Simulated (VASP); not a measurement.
Level of theory: PBE GGA, VASP's PBE PAW potentials (set 64) (plane waves; VASP).

VASP input:

INCAR:
```
SYSTEM = MgF2(110) slab
PREC = Normal; ENCUT = 450; LREAL = Auto
LASPH = .TRUE.
EDIFF = 1E-6; NELM = 100; NELMIN = 4
ALGO = Normal
ISMEAR = 0; SIGMA = 0.05
GGA = PE
LWAVE = .FALSE.; LCHARG = .FALSE.; LORBIT = 11
LVHAR = .TRUE.
DIPOL = 0.5 0.5 0.5
LDIPOL = .TRUE.; IDIPOL = 3
```

KPOINTS:
```
Automatic mesh
0
Gamma
 7 3 1
0 0 0
```

File POSCAR:
```
MgF2(110) slab
50.2522960
  0.0614365961   0.0000000000   0.0000000000
  0.0000000000   0.1317245024   0.0000000000
  0.0000000000   0.0000000000   0.5000000033
F Mg
12 6
Cart
  0.0000000000   0.0658622512   0.1582658390
  0.0000000000   0.0000000000   0.2241959436
  0.0307182981   0.1070972077   0.1813924692
  0.0307182981   0.0246272947   0.1813924692
  0.0000000000   0.0658622512   0.2097623429
  0.0000000000   0.0658622512   0.2902376604
  0.0307182981   0.0395938235   0.2500000017
  0.0307182981   0.0921306789   0.2500000017
  0.0000000000   0.0000000000   0.2758040597
  0.0307182981   0.1070972077   0.3186075342
  0.0307182981   0.0246272947   0.3186075342
  0.0000000000   0.0658622512   0.3417341644
  0.0000000000   0.0000000000   0.1855112891
  0.0307182981   0.0658622512   0.1808675347
  0.0614365961   0.0658622512   0.2500000017
  0.0307182981   0.0000000000   0.2500000017
  0.0000000000   0.0000000000   0.3144887142
  0.0307182981   0.0658622512   0.3191324687
```

POTCAR, in this order: F Mg (PBE.64 set). Program: vasp_std. Read from the step before: WAVECAR.

The resulting files:

OUTCAR:
```
 ion  position               nearest neighbor table
   1  0.000  0.500  0.317-  14 1.92  14 1.92
   2  0.000  0.000  0.448-  13 1.94  16 2.02  16 2.02
   3  0.500  0.813  0.363-  13 1.99  13 1.99  14 2.07
   4  0.500  0.187  0.363-  13 1.99  13 1.99  14 2.07
   5  0.000  0.500  0.420-  15 2.02  14 2.12  14 2.12
   6  0.000  0.500  0.580-  15 2.02  18 2.12  18 2.12
   7  0.500  0.301  0.500-  16 1.99  15 2.03  15 2.03
   8  0.500  0.699  0.500-  16 1.99  15 2.03  15 2.03
   9  0.000  0.000  0.552-  17 1.94  16 2.02  16 2.02
  10  0.500  0.813  0.637-  17 1.99  17 1.99  18 2.07
  11  0.500  0.187  0.637-  17 1.99  17 1.99  18 2.07
  12  0.000  0.500  0.683-  18 1.92  18 1.92
  13  0.000  0.000  0.371-   2 1.94   3 1.99   4 1.99   3 1.99   4 1.99  16 3.59  16 3.59
  14  0.500  0.500  0.362-   1 1.92   1 1.92   4 2.07   3 2.07   5 2.12   5 2.12
  15  0.000  0.500  0.500-   5 2.02   6 2.02   7 2.03   8 2.03   7 2.03   8 2.03  16 3.65  16 3.65
                            16 3.65  16 3.65
  16  0.500  0.000  0.500-   7 1.99   8 1.99   2 2.02   9 2.02   2 2.02   9 2.02  13 3.59  17 3.59
                            13 3.59  17 3.59  15 3.65  15 3.65  15 3.65  15 3.65
  17  0.000  0.000  0.629-   9 1.94  10 1.99  11 1.99  10 1.99  11 1.99  16 3.59  16 3.59
  18  0.500  0.500  0.638-  12 1.92  12 1.92  10 2.07  11 2.07   6 2.12   6 2.12
  LATTYP: Found a simple orthorhombic cell.
 ALAT       =     3.0873300135
 B/A-ratio  =     2.1440722747
 C/A-ratio  =     8.1384717724
 Subroutine PRICEL returns:
 Original cell was already a primitive cell.
 Subroutine GETGRP returns: Found  8 space group operations
The static configuration has the point symmetry D_2h.
The dynamic configuration has the point symmetry D_2h.
 Subroutine INISYM returns: Found  8 space group operations
 Subroutine IBZKPT returns following result:
 Found      8 irreducible k-points:

 Following reciprocal coordinates:
            Coordinates               Weight
  0.000000  0.000000  0.000000      1.000000
  0.142857  0.000000  0.000000      2.000000
  0.285714  0.000000  0.000000      2.000000
  0.428571  0.000000  0.000000      2.000000
  0.000000  0.333333  0.000000      2.000000
  0.142857  0.333333  0.000000      4.000000
  0.285714  0.333333  0.000000      4.000000
  0.428571  0.333333  0.000000      4.000000
   k-points           NKPTS =      8   k-points in BZ     NKDIM =      8   number of bands    NBANDS=     58
   number of dos      NEDOS =    301   number of ions     NIONS =     18
   total plane-waves  NPLWV =  80640
   dimension x,y,z NGX =    16 NGY =   36 NGZ =  140
   dimension x,y,z NGXF=    32 NGYF=   72 NGZF=  280
   ions per type =              12   6
   PREC   = normal    normal or accurate (medium, high low for compatibility)
   ISTART =      1    job   : 0-new  1-cont  2-samecut
   ICHARG =      0    charge: 1-file 2-atom 10-const
   ISPIN  =      1    spin polarized calculation?
   LNONCOLLINEAR =      F non collinear calculations
   LSORBIT =      F    spin-orbit coupling
   INIWAV =      1    electr: 0-lowe 1-rand  2-diag
   ENCUT  =  450.0 eV  33.07 Ry    5.75 a.u.   5.34 11.45 43.46*2*pi/ulx,y,z
   NELM   =    100;   NELMIN=  4; NELMDL=  0     # of ELM steps
   EDIFF  = 0.1E-05   stopping-criterion for ELM
   LREAL  =      T    real-space projection
   NLSPLINE    = F    spline interpolate recip. space projectors
   LMAXMIX     =    2 max onsite mixed and CHGCAR
   VOSKOWN=      0    Vosko Wilk Nusair interpolation
   EDIFFG = 0.1E-04   stopping-criterion for IOM
   NSW    =      0    number of steps for IOM
   NBLOCK =      1;   KBLOCK =      1    inner block; outer block
   IBRION =     -1    ionic relax: 0-MD 1-quasi-New 2-CG
   NFREE  =      0    steps in history (QN), initial steepest desc. (CG)
   ISIF   =      2    stress and relaxation
   ISYM   =      2    0-nonsym 1-usesym 2-fastsym
   TEIN   =    0.0    initial temperature
   TEBEG  =    0.0;   TEEND  =   0.0 temperature during run
   SMASS  =  -3.00    Nose mass-parameter (am)
   PSTRESS=    0.0 pullay stress
...
```

**OSZICAR**
```
       N       E                     dE             d eps       ncg     rms          rms(c)
DAV:   1    -0.931222742365E+02   -0.93122E+02   -0.13753E-05   992   0.270E-02    0.363E-03
DAV:   2    -0.931222739196E+02    0.31690E-06   -0.18805E-06   808   0.818E-03    0.204E-03
DAV:   3    -0.931222737853E+02    0.13422E-06   -0.13046E-06   682   0.818E-03    0.138E-03
DAV:   4    -0.931222737677E+02    0.17627E-07   -0.20696E-07   630   0.297E-03
   1 F= -.93122274E+02 E0= -.93122274E+02  d E =-.645413E-13
```

OUTCAR:
```
------------------------ aborting loop because EDIFF is reached ----------------------------------------
  FORCE on cell =-STRESS in cart. coord.  units (eV):
  Direction    XX          YY          ZZ          XY          YZ          ZX
  --------------------------------------------------------------------------------------
  Total       -5.2613555     -3.4208620     -3.8399483      0.0000000      0.0000000      0.0000000
  in kB      -16.4163567    -10.6736927    -11.9813156      0.0000000      0.0000000      0.0000000
  external PRESSURE =     -13.0237884 kB  Pullay stress =       0.0000000 kB
  volume of cell :      513.49
      direct lattice vectors                 reciprocal lattice vectors
     3.087330013  0.000000000  0.000000000     0.323904473  0.000000000  0.000000000
     0.000000000  6.619458685  0.000000000     0.000000000  0.151069755  0.000000000
     0.000000000  0.000000000 25.126148167     0.000000000  0.000000000  0.039799176
 POSITION                                       TOTAL-FORCE (eV/Angst)
 -----------------------------------------------------------------------------------
      0.00000      3.30973      7.95322        -0.000000     -0.000000      0.017241
      0.00000      0.00000     11.26636         0.000000     -0.000000      0.016951
      1.54367      5.38188      9.11539         0.000000     -0.002638     -0.009877
      1.54367      1.23758      9.11539         0.000000      0.002638     -0.009877
      0.00000      3.30973     10.54104         0.000000      0.000000     -0.004754
      0.00000      3.30973     14.58511         0.000000     -0.000000      0.004754
      1.54367      1.98968     12.56307         0.000000      0.005807     -0.000000
      1.54367      4.62978     12.56307         0.000000     -0.005807      0.000000
      0.00000      0.00000     13.85979         0.000000     -0.000000     -0.016951
      1.54367      5.38188     16.01076         0.000000     -0.002638      0.009877
      1.54367      1.23758     16.01076         0.000000      0.002638      0.009877
      0.00000      3.30973     17.17293         0.000000     -0.000000     -0.017241
      0.00000      0.00000      9.32237         0.000000     -0.000000      0.020537
      1.54367      3.30973      9.08901         0.000000     -0.000000     -0.002882
      0.00000      3.30973     12.56307         0.000000     -0.000000      0.000000
      1.54367      0.00000     12.56307         0.000000     -0.000000      0.000000
      0.00000      0.00000     15.80378         0.000000      0.000000     -0.020537
      1.54367      3.30973     16.03714         0.000000      0.000000      0.002882
 -----------------------------------------------------------------------------------
    total drift:                                0.000000      0.000000      0.000000
  FREE ENERGIE OF THE ION-ELECTRON SYSTEM (eV)
  ---------------------------------------------------
  free  energy   TOTEN  =       -93.1222737677 eV

  energy  without entropy=      -93.1222737677  energy(sigma->0) =      -93.12227377

 total charge

# of ion       s       p       d       tot
------------------------------------------
    1        1.746   4.409   0.000   6.155
    2        1.744   4.434   0.000   6.178
    3        1.744   4.421   0.000   6.165
    4        1.744   4.421   0.000   6.165
    5        1.743   4.405   0.000   6.148
    6        1.743   4.405   0.000   6.148
    7        1.744   4.426   0.000   6.170
    8        1.744   4.426   0.000   6.170
    9        1.744   4.434   0.000   6.178
   10        1.744   4.421   0.000   6.165
   11        1.744   4.421   0.000   6.165
   12        1.746   4.409   0.000   6.155
   13        0.122   0.147   0.070   0.338
   14        0.123   0.149   0.071   0.343
   15        0.117   0.143   0.067   0.327
   16        0.121   0.151   0.073   0.344
   17        0.122   0.147   0.070   0.338
   18        0.123   0.149   0.071   0.343
--------------------------------------------------
tot         21.659  53.916   0.422  75.997
```
(Selected blocks of OUTCAR.)

At this cut-off the stress carries a Pulay error, which pulls relaxed volumes low.

The cell is a thin slab with vacuum, built from MgF2 (rutile): (110) face.
